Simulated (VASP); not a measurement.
Elastic constants (GPa) of a crystal from VASP with PBEsol GGA, VASP's PBE PAW potentials (set 64):

```
       xx     yy     zz   yz   xz   xy
--  -----  -----  -----  ---  ---  ---
xx  185.3   15.4   15.4  0.0  0.0  0.0
yy   15.4  185.3   15.4  0.0  0.0  0.0
zz   15.4   15.4  185.3  0.0  0.0  0.0
yz    0.0    0.0    0.0  2.7  0.0  0.0
xz    0.0    0.0    0.0  0.0  2.7  0.0
xy    0.0    0.0    0.0  0.0  0.0  2.7
```

The 4f electrons are frozen in the core of the lanthanide potential, so the 4f levels and their magnetism are missing. Finite-difference elastic constants of metals are sensitive to mesh and smearing; shear constants can be off by tens of GPa.

Q: Work out the Voigt, Reuss and Hill moduli, Young's modulus and Poisson's ratio.

A: All eigenvalues are positive, so the computed tensor is elastically stable, but the smallest (2.7 GPa) is within the possible error from mesh and smearing, so the sign of the shear constant isn't settled, and the shear moduli below are rough. K_V = (C11+C22+C33+2(C12+C13+C23))/9 = (555.9 + 2×46.2)/9 = 72.0 GPa; G_V = (555.9 − 46.2 + 3×8.1)/15 = 35.6 GPa. From the compliances, K_R = 72.0 GPa and G_R = 4.4 GPa. Hill: K = 72.0 GPa, G = 20.0 GPa, E = 9KG/(3K+G) = 54.9 GPa, ν = (3K−2G)/(2(3K+G)) = 0.373. K/G = 3.60, above Pugh's 1.75; universal anisotropy A^U = 35.39.

Q: With a density of 8.65 g/cm³, what are the mean sound speeds?

A: v_l = √((K+4G/3)/ρ) = 3.38 km/s and v_t = √(G/ρ) = 1.52 km/s. The crystal is DyTe (space group Fm-3m), cubic.

The structure comes from a measured DyTe entry (Fm-3m) of the Crystallography Open Database, whose conditions weren't checked. It was relaxed first. The electron count is odd and the run is not spin-polarised, which forces a metal.
